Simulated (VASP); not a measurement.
Computed with modified Becke-Johnson potential (mBJ) with spin-orbit coupling, VASP's PBE PAW potentials (set 64) (plane waves; VASP).

VASP ran on this input.

### POSCAR
```
BaTiO3
4.0336940
  0.9999999994   0.0000000000   0.0000000000
  0.0000000000   0.9999999994   0.0000000000
  0.0000000000   0.0000000000   0.9999999994
Ba Ti O
1 1 3
direct
  0.5000000000   0.5000000000   0.5000000000
  0.0000000000   0.0000000000   0.0000000000
  0.5000000000   0.0000000000   0.0000000000
  0.0000000000   0.5000000000   0.0000000000
  0.0000000000   0.0000000000   0.5000000000
```

### INCAR
```
! general
SYSTEM     = BaTiO3
PREC       = Accurate
ENCUT      = 500
LREAL      = .FALSE.
LASPH      = .TRUE.

! electronic loop
EDIFF      = 1E-6
NELM       = 200
ALGO       = Normal
LMAXMIX    = 4
LMIXTAU    = .TRUE.

! smearing
ISMEAR     = 0
SIGMA      = 0.05

! functional
METAGGA    = MBJ
GGA_COMPAT = .FALSE.

! spin
MAGMOM     = 0 0 0 0 0 0 0 0 0 0 0 0 0 0 0
LSORBIT    = .TRUE.

! ions
ISIF       = 0

! output
LWAVE      = .FALSE.
LCHARG     = .FALSE.
```

**KPOINTS_OPT**
```
k-points along high-symmetry lines
6
Line-mode
Reciprocal
  0.000000   0.000000   0.000000 ! GAMMA
  0.000000   0.500000   0.000000 ! X

  0.000000   0.500000   0.000000 ! X
  0.500000   0.500000   0.000000 ! M

  0.500000   0.500000   0.000000 ! M
  0.000000   0.000000   0.000000 ! GAMMA

  0.000000   0.000000   0.000000 ! GAMMA
  0.500000   0.500000   0.500000 ! R

  0.500000   0.500000   0.500000 ! R
  0.000000   0.500000   0.000000 ! X

  0.500000   0.500000   0.500000 ! R
  0.500000   0.500000   0.000000 ! M
```

### KPOINTS
```
Automatic mesh
0
Gamma
4 4 4
0 0 0
```

POTCAR, in this order: Ba_sv Ti_sv O (PBE.64 set). Program: vasp_ncl. Read from the step before: WAVECAR.

Output

### OSZICAR
```
...
DAV: 116     0.469557408744E+03    0.24244E+01   -0.32433E+01   976   0.356E+01    0.209E+00
DAV: 117     0.470843832368E+03    0.12864E+01   -0.31774E+01   968   0.404E+01    0.261E+00
DAV: 118     0.470959509364E+03    0.11568E+00   -0.36586E-01  1256   0.332E+00    0.255E+00
DAV: 119     0.818296168640E+01   -0.46278E+03   -0.41083E+03  1288   0.457E+02    0.248E+01
DAV: 120     0.480208332596E+03    0.47203E+03   -0.18239E+03  1160   0.243E+02    0.561E+00
DAV: 121     0.473928395809E+03   -0.62799E+01   -0.13521E+02  1040   0.782E+01    0.356E+00
DAV: 122     0.470618796360E+03   -0.33096E+01   -0.95057E+00  1152   0.232E+01    0.265E+00
DAV: 123     0.470590015990E+03   -0.28780E-01   -0.17669E+00  1040   0.897E+00    0.289E+00
DAV: 124     0.470913112070E+03    0.32310E+00   -0.66356E-01  1080   0.599E+00    0.339E+00
DAV: 125     0.470631845066E+03   -0.28127E+00   -0.23702E-01  1040   0.415E+00    0.359E+00
DAV: 126     0.472370352904E+03    0.17385E+01   -0.16401E+01  1040   0.262E+01    0.310E+00
DAV: 127     0.472045684883E+03   -0.32467E+00   -0.13885E+01  1136   0.238E+01    0.309E+00
DAV: 128     0.455422807002E+03   -0.16623E+02   -0.13370E+02  1296   0.795E+01    0.698E+00
DAV: 129     0.470646760117E+03    0.15224E+02   -0.88066E+01  1280   0.505E+01    0.407E+00
DAV: 130     0.371753684988E+03   -0.98893E+02   -0.73065E+02  1272   0.148E+02    0.178E+01
DAV: 131     0.481840825921E+03    0.11009E+03   -0.86123E+02  1040   0.170E+02    0.465E+00
DAV: 132     0.472293994449E+03   -0.95468E+01   -0.57577E+01  1120   0.468E+01    0.297E+00
DAV: 133     0.461891196690E+03   -0.10403E+02   -0.52409E+01  1248   0.418E+01    0.470E+00
DAV: 134     0.470865067547E+03    0.89739E+01   -0.18708E+02  1056   0.333E+02    0.238E+00
DAV: 135     0.468601531430E+03   -0.22635E+01   -0.20059E+01  1048   0.354E+01    0.235E+00
DAV: 136     0.466666645908E+03   -0.19349E+01   -0.12484E+01  1024   0.241E+01    0.338E+00
DAV: 137     0.468607528477E+03    0.19409E+01   -0.12231E+01  1000   0.227E+01    0.260E+00
DAV: 138     0.468386497714E+03   -0.22103E+00   -0.22195E+00  1000   0.106E+01    0.229E+00
DAV: 139     0.440455732703E+03   -0.27931E+02   -0.24529E+02  1160   0.971E+01    0.107E+01
DAV: 140     0.471178117563E+03    0.30722E+02   -0.42067E+02   984   0.997E+01    0.254E+00
DAV: 141     0.467658884429E+03   -0.35192E+01   -0.50635E+01   984   0.486E+01    0.320E+00
DAV: 142     0.462517183985E+03   -0.51417E+01   -0.16304E+01  1072   0.256E+01    0.464E+00
DAV: 143     0.449067758171E+03   -0.13449E+02   -0.42692E+01  1336   0.283E+01    0.857E+00
DAV: 144     0.468945434941E+03    0.19878E+02   -0.16551E+02  1048   0.738E+01    0.305E+00
DAV: 145     0.466591250759E+03   -0.23542E+01   -0.76546E+00  1088   0.176E+01    0.296E+00
DAV: 146     0.466022835769E+03   -0.56841E+00   -0.90422E-01  1056   0.656E+00    0.316E+00
DAV: 147     0.468340395008E+03    0.23176E+01   -0.43185E+00  1008   0.132E+01    0.229E+00
DAV: 148     0.469172071221E+03    0.83168E+00   -0.37604E-01  1120   0.433E+00    0.232E+00
DAV: 149    -0.385020364400E+03   -0.85419E+03   -0.78943E+03  1304   0.697E+02    0.288E+01
DAV: 150     0.486021601055E+03    0.87104E+03   -0.18446E+03  1184   0.214E+02    0.812E+00
DAV: 151     0.444452074800E+03   -0.41570E+02   -0.17976E+02  1152   0.779E+01    0.104E+01
DAV: 152     0.470841708877E+03    0.26390E+02   -0.19907E+02   992   0.926E+01    0.300E+00
DAV: 153     0.467953733620E+03   -0.28880E+01   -0.18866E+01  1264   0.365E+01    0.280E+00
DAV: 154     0.467224449647E+03   -0.72928E+00   -0.47976E+00  1024   0.182E+01    0.301E+00
DAV: 155     0.420930999853E+03   -0.46293E+02   -0.41967E+02  1128   0.121E+02    0.148E+01
DAV: 156     0.477232637672E+03    0.56302E+02   -0.66678E+02  1200   0.164E+02    0.269E+00
DAV: 157     0.468601377316E+03   -0.86313E+01   -0.52971E+01  1112   0.460E+01    0.351E+00
DAV: 158     0.469766132082E+03    0.11648E+01   -0.86152E+00  1088   0.203E+01    0.257E+00
DAV: 159     0.470370550102E+03    0.60442E+00   -0.42775E+00  1048   0.143E+01    0.297E+00
DAV: 160     0.471487375627E+03    0.11168E+01   -0.11019E+01  1040   0.268E+01    0.256E+00
DAV: 161     0.472436762349E+03    0.94939E+00   -0.57262E+00  1048   0.174E+01    0.308E+00
DAV: 162     0.472015036833E+03   -0.42173E+00   -0.42427E+00  1056   0.152E+01    0.279E+00
DAV: 163     0.472038493406E+03    0.23457E-01   -0.59451E-01  1200   0.808E+00    0.261E+00
DAV: 164     0.472113442507E+03    0.74949E-01   -0.19761E-01  1008   0.511E+00    0.257E+00
DAV: 165     0.471823492563E+03   -0.28995E+00   -0.21405E+00   968   0.123E+01    0.239E+00
DAV: 166     0.471471611682E+03   -0.35188E+00   -0.17455E-01  1224   0.292E+00    0.224E+00
DAV: 167     0.472040203954E+03    0.56859E+00   -0.20703E+01   976   0.330E+01    0.268E+00
DAV: 168     0.472424638126E+03    0.38443E+00   -0.28008E+00  1016   0.125E+01    0.229E+00
DAV: 169     0.472376023398E+03   -0.48615E-01   -0.13027E+00  1080   0.794E+00    0.268E+00
DAV: 170     0.472372764056E+03   -0.32593E-02   -0.81736E-02  1056   0.234E+00    0.275E+00
DAV: 171     0.471631881062E+03   -0.74088E+00   -0.66924E+00  1000   0.189E+01    0.336E+00
DAV: 172     0.470542148530E+03   -0.10897E+01   -0.29822E+00  1160   0.119E+01    0.365E+00
DAV: 173     0.470990459762E+03    0.44831E+00   -0.24855E-01  1128   0.341E+00    0.350E+00
DAV: 174     0.472059569362E+03    0.10691E+01   -0.15610E+00  1080   0.856E+00    0.316E+00
DAV: 175     0.472845323253E+03    0.78575E+00   -0.40370E+00  1040   0.136E+01    0.259E+00
DAV: 176     0.472621644133E+03   -0.22368E+00   -0.20313E-01  1000   0.326E+00    0.274E+00
DAV: 177     0.472074804286E+03   -0.54684E+00   -0.24371E+00  1008   0.110E+01    0.321E+00
DAV: 178     0.472183229328E+03    0.10843E+00   -0.30648E-02  1152   0.111E+00    0.316E+00
DAV: 179     0.471980308620E+03   -0.20292E+00   -0.11537E-01  1032   0.229E+00    0.326E+00
DAV: 180     0.472916301394E+03    0.93599E+00   -0.43545E+00  1032   0.139E+01    0.264E+00
DAV: 181     0.473039789988E+03    0.12349E+00   -0.29713E-01  1008   0.379E+00    0.245E+00
DAV: 182     0.473147426754E+03    0.10764E+00   -0.12488E-01  1000   0.293E+00    0.249E+00
DAV: 183     0.472628194563E+03   -0.51923E+00   -0.23902E+00  1008   0.107E+01    0.292E+00
DAV: 184     0.472798940359E+03    0.17075E+00   -0.20468E-01  1008   0.331E+00    0.276E+00
DAV: 185     0.472838400924E+03    0.39461E-01   -0.22684E-02  1008   0.112E+00    0.275E+00
DAV: 186     0.472665106783E+03   -0.17329E+00   -0.25249E-01   992   0.363E+00    0.293E+00
DAV: 187     0.472487175094E+03   -0.17793E+00   -0.32653E-01   976   0.466E+00    0.296E+00
DAV: 188     0.472876021093E+03    0.38885E+00   -0.85773E-01  1096   0.636E+00    0.264E+00
DAV: 189     0.472883953549E+03    0.79325E-02   -0.36856E-02  1064   0.166E+00    0.266E+00
DAV: 190     0.472359825248E+03   -0.52413E+00   -0.12307E+00   984   0.806E+00    0.292E+00
DAV: 191     0.472581247264E+03    0.22142E+00   -0.41781E-01  1016   0.464E+00    0.275E+00
DAV: 192     0.471161986652E+03   -0.14193E+01   -0.70559E+00   968   0.191E+01    0.315E+00
DAV: 193     0.470077382108E+03   -0.10846E+01   -0.16636E+00  1120   0.905E+00    0.347E+00
DAV: 194     0.470417042894E+03    0.33966E+00   -0.11368E-01  1080   0.229E+00    0.335E+00
DAV: 195     0.464256121493E+03   -0.61609E+01   -0.20406E+01  1208   0.283E+01    0.489E+00
DAV: 196     0.465662334741E+03    0.14062E+01   -0.75757E-01  1152   0.610E+00    0.463E+00
DAV: 197     0.473201198631E+03    0.75389E+01   -0.13627E+02   992   0.772E+01    0.186E+00
DAV: 198     0.472273007667E+03   -0.92819E+00   -0.40153E+00   976   0.173E+01    0.196E+00
DAV: 199     0.471834155695E+03   -0.43885E+00   -0.25902E-01  1176   0.345E+00    0.214E+00
DAV: 200     0.472216041525E+03    0.38189E+00   -0.35304E-01   984   0.413E+00
   1 F= 0.47221604E+03 E0= 0.47221604E+03  d E =-.152901E-29  mag=    -0.0000     0.0000    -0.0000
       N       E                     dE             ncg
       N       E                     dE             ncg
       N       E                     dE             ncg
       N       E                     dE             ncg
```

**OUTCAR**
```
------------------------ aborting loop EDIFF was not reached (unconverged)  ----------------------------
  volume of cell :       65.63
      direct lattice vectors                 reciprocal lattice vectors
     4.033693998  0.000000000  0.000000000     0.247911716  0.000000000  0.000000000
     0.000000000  4.033693998  0.000000000     0.000000000  0.247911716  0.000000000
     0.000000000  0.000000000  4.033693998     0.000000000  0.000000000  0.247911716
 POSITION                                       TOTAL-FORCE (eV/Angst)
 -----------------------------------------------------------------------------------
      2.01685      2.01685      2.01685         0.000000      0.000000      0.000000
      0.00000      0.00000      0.00000         0.000000      0.000000      0.000000
      2.01685      0.00000      0.00000         0.000000      0.000000      0.000000
      0.00000      2.01685      0.00000         0.000000      0.000000      0.000000
      0.00000      0.00000      2.01685         0.000000      0.000000      0.000000
 -----------------------------------------------------------------------------------
    total drift:                               -0.000000     -0.000000     -0.000000
  FREE ENERGIE OF THE ION-ELECTRON SYSTEM (eV)
  ---------------------------------------------------
  free  energy   TOTEN  =       472.2160415252 eV

  energy  without entropy=      472.2160415252  energy(sigma->0) =      472.21604153

     CMBJ =    1.0000

     CMBJA=   -0.0120

     CMBJB=    1.0230

     CMBJE=    0.5000

    CMBJ =    2.0000

 Ion:    1  E_soc:     -0.3444325

 Ion:    2  E_soc:     -0.0090891

 Ion:    3  E_soc:     -0.0001633

 Ion:    4  E_soc:     -0.0001633

 Ion:    5  E_soc:     -0.0001633
```
(Selected blocks of OUTCAR.)

### stdout
```
...
DAV: 190     0.472359825248E+03   -0.52413E+00   -0.12307E+00   984   0.806E+00    0.292E+00
DAV: 191     0.472581247264E+03    0.22142E+00   -0.41781E-01  1016   0.464E+00    0.275E+00
DAV: 192     0.471161986652E+03   -0.14193E+01   -0.70559E+00   968   0.191E+01    0.315E+00
DAV: 193     0.470077382108E+03   -0.10846E+01   -0.16636E+00  1120   0.905E+00    0.347E+00
DAV: 194     0.470417042894E+03    0.33966E+00   -0.11368E-01  1080   0.229E+00    0.335E+00
DAV: 195     0.464256121493E+03   -0.61609E+01   -0.20406E+01  1208   0.283E+01    0.489E+00
DAV: 196     0.465662334741E+03    0.14062E+01   -0.75757E-01  1152   0.610E+00    0.463E+00
DAV: 197     0.473201198631E+03    0.75389E+01   -0.13627E+02   992   0.772E+01    0.186E+00
DAV: 198     0.472273007667E+03   -0.92819E+00   -0.40153E+00   976   0.173E+01    0.196E+00
DAV: 199     0.471834155695E+03   -0.43885E+00   -0.25902E-01  1176   0.345E+00    0.214E+00
DAV: 200     0.472216041525E+03    0.38189E+00   -0.35304E-01   984   0.413E+00

 -----------------------------------------------------------------------------
|                                                                             |
|           W    W    AA    RRRRR   N    N  II  N    N   GGGG   !!!           |
|           W    W   A  A   R    R  NN   N  II  NN   N  G    G  !!!           |
|           W    W  A    A  R    R  N N  N  II  N N  N  G       !!!           |
|           W WW W  AAAAAA  RRRRR   N  N N  II  N  N N  G  GGG   !            |
|           WW  WW  A    A  R   R   N   NN  II  N   NN  G    G                |
|           W    W  A    A  R    R  N    N  II  N    N   GGGG   !!!           |
|                                                                             |
|     The electronic self-consistency was not achieved in the given           |
|     number of steps (NELM). The forces and other quantities evaluated       |
|     might not be reliable so examine the results carefully. If you find     |
|     spurious results, we suggest increasing NELM, if you were close to      |
|     convergence or switching to a different ALGO or adjusting the           |
|     density mixing parameters otherwise.                                    |
|                                                                             |
 -----------------------------------------------------------------------------

   1 F= 0.47221604E+03 E0= 0.47221604E+03  d E =-.152901E-29  mag=    -0.0000     0.0000    -0.0000
 Start KPOINTS_OPT (optional k-point list driver)
k-point batch [1-10\36]
       N       E                     dE             ncg
k-point batch [11-20\36]
       N       E                     dE             ncg
k-point batch [21-30\36]
       N       E                     dE             ncg
k-point batch [31-36\36]
       N       E                     dE             ncg
```

The run did not converge; its last values are not results.

mBJ is a potential without an energy functional, so only the levels count.

The structure comes from a computed database's BaTiO3 entry (Pm-3m); how it stands against other phases isn't given here. It was relaxed first. The cell's shape comes from a PBE relaxation.
